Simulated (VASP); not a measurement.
OSZICAR of a VASP run on CsBr (CsCl type):

OSZICAR:
```
       N       E                     dE             d eps       ncg     rms          rms(c)
DAV:   1     0.937485301110E+02    0.93749E+02   -0.72473E+03   480   0.116E+03
DAV:   2     0.619951534792E+00   -0.93129E+02   -0.86715E+02   760   0.186E+02
DAV:   3    -0.495845324792E+01   -0.55784E+01   -0.55457E+01   600   0.515E+01
DAV:   4    -0.500246425802E+01   -0.44011E-01   -0.43998E-01   540   0.522E+00
DAV:   5    -0.500275852510E+01   -0.29427E-03   -0.29425E-03   600   0.418E-01    0.300E+00
DAV:   6    -0.480478866582E+01    0.19797E+00   -0.29863E-01   508   0.368E+00    0.163E+00
DAV:   7    -0.477552649804E+01    0.29262E-01   -0.17836E-01   584   0.274E+00    0.675E-01
DAV:   8    -0.477718068291E+01   -0.16542E-02   -0.13479E-02   552   0.895E-01    0.761E-02
DAV:   9    -0.477706789859E+01    0.11278E-03   -0.57328E-04   572   0.204E-01    0.464E-02
DAV:  10    -0.477710261960E+01   -0.34721E-04   -0.21592E-04   588   0.990E-02    0.213E-02
DAV:  11    -0.477710184794E+01    0.77166E-06   -0.52173E-05   544   0.515E-02    0.648E-03
DAV:  12    -0.477710075914E+01    0.10888E-05   -0.31615E-06   512   0.153E-02    0.256E-03
DAV:  13    -0.477710067089E+01    0.88246E-07   -0.12321E-06   340   0.735E-03
   1 F= 0.17745243E+01 E0= 0.17745243E+01  d E =0.177452E+01
```

Problem. Which electronic solver shows in the log?

Solution. It is blocked Davidson (ALGO = Normal, or the opening steps of other solvers). The INCAR had ALGO = Normal.

Problem. Can the final energy be trusted as converged?

Solution. The run converged. It stopped with EDIFF = 1E-6, NELM = 100, NSW = 40 and EDIFFG = -0.02 after 1 ionic step (PBE GGA, plane waves, VASP's PBE PAW potentials (set 64)).

The compound is CsBr in the CsCl type structure. This run relaxes it under an external pressure of 20 GPa, so F and E0 in the last line are the enthalpy E + pV, while the energy itself is the -4.777 eV of the last DAV step.
